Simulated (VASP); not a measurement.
Input:

```xyz
10
Lattice="2.9327 0.0000 0.0000 0.0000 4.1475 0.0000 0.0000 0.0000 29.8743" Properties=species:S:1:pos:R:3 pbc="T T T"
Ag     0.0000     0.0000     8.3942
Ag     1.4664     2.0737     9.7382
Ag     0.0000     0.0000    11.2725
Ag     1.4664     2.0737    12.7221
Ag     0.0000     0.0000    14.2057
Ag     1.4664     2.0737    15.6686
Ag     0.0000     0.0000    17.1523
Ag     1.4664     2.0737    18.6018
Ag     0.0000     0.0000    20.1361
Ag     1.4664     2.0737    21.4802
```

All values below come from PBE GGA, VASP's PBE PAW potentials (set 64) (plane waves; VASP). Numerical set-up: PREC = Normal, 400 eV cut-off, 9×7×1 Γ-centred mesh, first-order Methfessel-Paxton smearing of 0.10 eV, potentials Ag.

Task: Estimate the energy per atom (σ→0), band gap (on the k-mesh) with the smallest direct gap where there is one.

Result: 
```json
{
 "band gap (on the k-mesh)": "none (metal, semimetal or under 0.01 eV)",
 "energy per atom (σ→0)": "-2.589 eV/atom"
}
```

Total energies compare only between runs with the same potentials, cut-off and functional.

The cell is a thin slab with vacuum, built from Ag (fcc): (110) face.
